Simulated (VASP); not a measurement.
Method: r2SCAN meta-GGA, VASP's PBE PAW potentials (set 64) (plane waves; VASP).

VASP ran on this input.

**KPOINTS**
```
Regular mesh
0
gamma
 7 7 10
```

File POSCAR:
```
IrO2
1.0
  4.5506247970   0.0000000000   0.0000000000
  0.0000000000   4.5506247970   0.0000000000
  0.0000000000   0.0000000000   3.2094806133
Ir O
2 4
Cartesian
  0.0000000000   0.0000000000   0.0000000000
  2.2753123985   2.2753123985   1.6047403066
  1.4044805884   1.4044805884   0.0000000000
  3.6797929869   0.8708318101   1.6047403066
  0.8708318101   3.6797929869   1.6047403066
  3.1461442086   3.1461442086   0.0000000000
```

INCAR:
```
ALGO=Normal
EDIFF=1E-7
EDIFFG=-0.01
ENCUT=520
IBRION=2
ISIF=4
ISMEAR=1
LASPH=.TRUE.
LCHARG=.FALSE.
LMAXMIX=6
LMIXTAU=.TRUE.
LREAL=.FALSE.
LWAVE=.FALSE.
METAGGA=R2SCAN
NELM=100
NSW=30
PREC=Accurate
SIGMA=0.1
SYSTEM=IrO2
```

POTCAR, in this order: Ir O (PBE.64 set). Program: vasp_std.

The resulting files:

### OUTCAR
```
 ion  position               nearest neighbor table
   1  0.000  0.000  0.000-   3 1.99   6 1.99   5 2.02   4 2.02   4 2.02   5 2.02
   2  0.500  0.500  0.500-   4 1.99   5 1.99   3 2.02   6 2.02   3 2.02   6 2.02
   3  0.309  0.309  0.000-   1 1.99   2 2.02   2 2.02
   4  0.809  0.191  0.500-   2 1.99   1 2.02   1 2.02
   5  0.191  0.809  0.500-   2 1.99   1 2.02   1 2.02
   6  0.691  0.691  0.000-   1 1.99   2 2.02   2 2.02
  LATTYP: Found a simple tetragonal cell.
 ALAT       =     4.5506247970
 C/A-ratio  =     0.7052835064
 Subroutine PRICEL returns:
 Original cell was already a primitive cell.
 Subroutine GETGRP returns: Found 16 space group operations
The static configuration has the point symmetry D_2h.
 The point group associated with its full space group is D_4h.
The dynamic configuration has the point symmetry D_2h.
 Subroutine INISYM returns: Found 16 space group operations
 Subroutine IBZKPT returns following result:
 Found     60 irreducible k-points:

 Following reciprocal coordinates:
            Coordinates               Weight
  0.000000  0.000000  0.000000      1.000000
  0.142857  0.000000  0.000000      4.000000
  0.285714  0.000000  0.000000      4.000000
...
```

**OSZICAR**
```
       N       E                     dE             d eps       ncg     rms          rms(c)
DAV:   1     0.382484116998E+03    0.38248E+03   -0.22023E+04  3000   0.170E+03
DAV:   2    -0.909458758558E+02   -0.47343E+03   -0.46404E+03  3038   0.485E+02
DAV:   3    -0.152845068406E+03   -0.61899E+02   -0.60572E+02  4500   0.166E+02
DAV:   4    -0.155384093120E+03   -0.25390E+01   -0.25057E+01  3691   0.329E+01
DAV:   5    -0.155452355309E+03   -0.68262E-01   -0.68190E-01  4029   0.569E+00    0.478E+01
DAV:   6    -0.136357889129E+03    0.19094E+02   -0.46940E+01  4547   0.629E+01    0.248E+01
DAV:   7    -0.133616012629E+03    0.27419E+01   -0.50890E+00  4662   0.241E+01    0.138E+01
DAV:   8    -0.134365925163E+03   -0.74991E+00   -0.92374E-01  3168   0.854E+00    0.253E+00
DAV:   9    -0.133837153640E+03    0.52877E+00   -0.62121E-01  3099   0.771E+00    0.492E-01
DAV:  10    -0.134058427837E+03   -0.22127E+00   -0.85581E-02  3623   0.293E+00    0.259E-01
DAV:  11    -0.134061766840E+03   -0.33390E-02   -0.16136E-03  4157   0.390E-01    0.216E-01
DAV:  12    -0.134060538869E+03    0.12280E-02   -0.79479E-04  3645   0.248E-01    0.143E-01
DAV:  13    -0.134062390191E+03   -0.18513E-02   -0.34249E-04  3146   0.177E-01    0.483E-02
DAV:  14    -0.134062866062E+03   -0.47587E-03   -0.54703E-04  3191   0.250E-01    0.249E-02
DAV:  15    -0.134063038278E+03   -0.17222E-03   -0.11337E-04  3172   0.115E-01    0.134E-02
DAV:  16    -0.134063047027E+03   -0.87485E-05   -0.80538E-06  3802   0.304E-02    0.472E-03
DAV:  17    -0.134063046948E+03    0.78344E-07   -0.10132E-06  3492   0.117E-02    0.420E-03
DAV:  18    -0.134063047140E+03   -0.19172E-06   -0.30187E-07  2270   0.660E-03    0.177E-03
DAV:  19    -0.134063047144E+03   -0.44165E-08   -0.13361E-07  1791   0.367E-03
   1 F= -.13406305E+03 E0= -.13406322E+03  d E =-.134063E+03
       N       E                     dE             d eps       ncg     rms          rms(c)
DAV:   1    -0.134071414399E+03   -0.83673E-02   -0.12896E+00  3002   0.899E+00    0.967E-01
DAV:   2    -0.134065447922E+03    0.59665E-02   -0.40194E-02  4045   0.186E+00    0.562E-01
DAV:   3    -0.134063982925E+03    0.14650E-02   -0.60874E-03  3855   0.683E-01    0.189E-01
DAV:   4    -0.134063824860E+03    0.15807E-03   -0.16232E-03  3870   0.393E-01    0.724E-02
DAV:   5    -0.134064141446E+03   -0.31659E-03   -0.60980E-04  3190   0.260E-01    0.260E-02
DAV:   6    -0.134064147876E+03   -0.64297E-05   -0.10138E-04  3186   0.121E-01    0.106E-02
DAV:   7    -0.134064168874E+03   -0.20998E-04   -0.66704E-05  3225   0.926E-02    0.792E-03
DAV:   8    -0.134064183864E+03   -0.14990E-04   -0.10794E-05  3354   0.395E-02    0.502E-03
DAV:   9    -0.134064181985E+03    0.18793E-05   -0.23278E-06  3342   0.156E-02    0.165E-03
DAV:  10    -0.134064184330E+03   -0.23455E-05   -0.19443E-06  3215   0.161E-02    0.592E-04
DAV:  11    -0.134064184637E+03   -0.30637E-06   -0.13538E-07  1772   0.406E-03    0.422E-04
DAV:  12    -0.134064184618E+03    0.18759E-07   -0.15985E-08  1637   0.158E-03
   2 F= -.13406418E+03 E0= -.13406459E+03  d E =-.113747E-02
       N       E                     dE             d eps       ncg     rms          rms(c)
DAV:   1    -0.134067057384E+03   -0.28727E-02   -0.23844E-01  3000   0.386E+00    0.416E-01
DAV:   2    -0.134065940224E+03    0.11172E-02   -0.74425E-03  4020   0.796E-01    0.243E-01
DAV:   3    -0.134065653372E+03    0.28685E-03   -0.11448E-03  3851   0.297E-01    0.799E-02
DAV:   4    -0.134065626667E+03    0.26705E-04   -0.30510E-04  3789   0.170E-01    0.301E-02
DAV:   5    -0.134065689977E+03   -0.63310E-04   -0.12096E-04  3150   0.116E-01    0.111E-02
DAV:   6    -0.134065693213E+03   -0.32359E-05   -0.18831E-05  3171   0.522E-02    0.470E-03
DAV:   7    -0.134065696150E+03   -0.29372E-05   -0.10733E-05  3254   0.373E-02    0.361E-03
DAV:   8    -0.134065698647E+03   -0.24971E-05   -0.18914E-06  3274   0.166E-02    0.215E-03
DAV:   9    -0.134065698182E+03    0.46539E-06   -0.54859E-07  3156   0.772E-03    0.849E-04
DAV:  10    -0.134065698759E+03   -0.57777E-06   -0.42354E-07  2997   0.749E-03    0.287E-04
DAV:  11    -0.134065698818E+03   -0.59058E-07   -0.20064E-08  1561   0.153E-03
   3 F= -.13406570E+03 E0= -.13406600E+03  d E =-.265167E-02
       N       E                     dE             d eps       ncg     rms          rms(c)
DAV:   1    -0.134066108864E+03   -0.41010E-03   -0.17406E-01  3000   0.329E+00    0.165E-01
DAV:   2    -0.134066149614E+03   -0.40750E-04   -0.38332E-03  3873   0.551E-01    0.943E-02
DAV:   3    -0.134066181198E+03   -0.31584E-04   -0.13459E-04  3294   0.119E-01    0.523E-02
DAV:   4    -0.134066100619E+03    0.80579E-04   -0.10580E-04  3670   0.113E-01    0.169E-02
DAV:   5    -0.134066177334E+03   -0.76716E-04   -0.45174E-05  3119   0.810E-02    0.862E-03
DAV:   6    -0.134066179110E+03   -0.17761E-05   -0.75911E-06  3635   0.239E-02    0.304E-03
DAV:   7    -0.134066180465E+03   -0.13549E-05   -0.18259E-06  3219   0.150E-02    0.243E-03
DAV:   8    -0.134066180743E+03   -0.27754E-06   -0.54052E-07  3026   0.819E-03    0.920E-04
DAV:   9    -0.134066180967E+03   -0.22359E-06   -0.21669E-07  1591   0.444E-03    0.608E-04
DAV:  10    -0.134066181000E+03   -0.33031E-07   -0.21860E-08  1539   0.142E-03
   4 F= -.13406618E+03 E0= -.13406648E+03  d E =-.482181E-03
```

### OUTCAR
```
------------------------ aborting loop because EDIFF is reached ----------------------------------------
  FORCE on cell =-STRESS in cart. coord.  units (eV):
  Direction    XX          YY          ZZ          XY          YZ          ZX
  --------------------------------------------------------------------------------------
  Total       -3.2755029     -3.2755029     -3.2916248      0.0000000      0.0000000      0.0000000
  in kB      -78.9608387    -78.9608387    -79.3494820      0.0000000      0.0000000      0.0000000
  external PRESSURE =     -79.0903865 kB  Pullay stress =       0.0000000 kB
  volume of cell :       66.46
      direct lattice vectors                 reciprocal lattice vectors
     4.562075920  0.000000000  0.000000000     0.219198456  0.000000000  0.000000000
    -0.000000000  4.562075920  0.000000000     0.000000000  0.219198456  0.000000000
     0.000000000  0.000000000  3.193388802     0.000000000  0.000000000  0.313146961
 POSITION                                       TOTAL-FORCE (eV/Angst)
 -----------------------------------------------------------------------------------
     -0.00000      4.56208      0.00000         0.000000      0.000000     -0.000000
      2.28104      2.28104      1.59669         0.000000      0.000000     -0.000000
      1.40718      1.40718      0.00000        -0.006925     -0.006925      0.000000
      3.68822      0.87385      1.59669        -0.006925      0.006925     -0.000000
      0.87385      3.68822      1.59669         0.006925     -0.006925     -0.000000
      3.15489      3.15489      3.19339         0.006925      0.006925     -0.000000
 -----------------------------------------------------------------------------------
    total drift:                                0.000000      0.000000     -0.000000
  FREE ENERGIE OF THE ION-ELECTRON SYSTEM (eV)
  ---------------------------------------------------
  free  energy   TOTEN  =      -134.0661809996 eV

  energy  without entropy=     -134.0670794461  energy(sigma->0) =     -134.06648048

 reached required accuracy - stopping structural energy minimisation
```
(Selected blocks of OUTCAR.)

CONTCAR:
```
IrO2
   1.00000000000000
     4.5620759200108845    0.0000000000000000    0.0000000000000000
    -0.0000000000000000    4.5620759200108845    0.0000000000000000
     0.0000000000000000    0.0000000000000000    3.1933888021457970
  Ir              O
     2     4
Direct
     0.0000000000000000    1.0000000000000000    0.0000000000000000
     0.5000000000000000    0.5000000000000000    0.5000000000000000
     0.3084523981235439    0.3084523981235439    0.0000000000000000
     0.8084523981235439    0.1915476018764561    0.5000000000000000
     0.1915476018764561    0.8084523981235439    0.5000000000000000
     0.6915476018764561    0.6915476018764561    1.0000000000000000
```

The compound is IrO2 in the rutile structure. This cell is one point of a volume scan, at 1.03 of the reference volume. Symmetry was kept, so distortions that lower it aren't found.
